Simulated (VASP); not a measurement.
The cell holds one AlAs (zinc blende) (110) slab, with vacuum along c, ions free to move until forces fall under 0.03 eV/Å, no reconstruction beyond this cell, dipole correction on. Ionisation potential and electron affinity count from the cell's own band edges, surface states included.

Consider the following.

```
AlAs
1.0
    5.73242     0.00000     0.00000
    0.00000     4.05343     0.00000
    0.00000     0.00000    27.35223
Al As
6 6
Direct
  0.94015   0.00000   0.66723
  0.52133   0.50000   0.61535
  0.01709   0.00000   0.53557
  0.51709   0.50000   0.46443
  0.02133   0.00000   0.38465
  0.44015   0.50000   0.33277
  0.26974   0.00000   0.61030
  0.73737   0.50000   0.69419
  0.26431   0.00000   0.46119
  0.76431   0.50000   0.53881
  0.23737   0.00000   0.30581
  0.76974   0.50000   0.38970
```

The numbers are results of PBE GGA, VASP's PBE PAW potentials (set 64) (plane waves; VASP), not measurements. Settings: 400 eV cut-off, 4×5×1 Γ-centred mesh, Gaussian smearing of 0.050 eV, potentials Al As.

Slab and bulk use different k-meshes, so the surface energy is good to a few per cent at best.

**Question.** Predict its surface energy, ionisation potential, electron affinity.

**Answer.** 
The surface energy is 0.72 J/m². The ionisation potential comes out as 5.31 eV and the electron affinity is 4.18 eV.

The cell is a thin slab with vacuum, built from AlAs (zinc blende): (110) face.
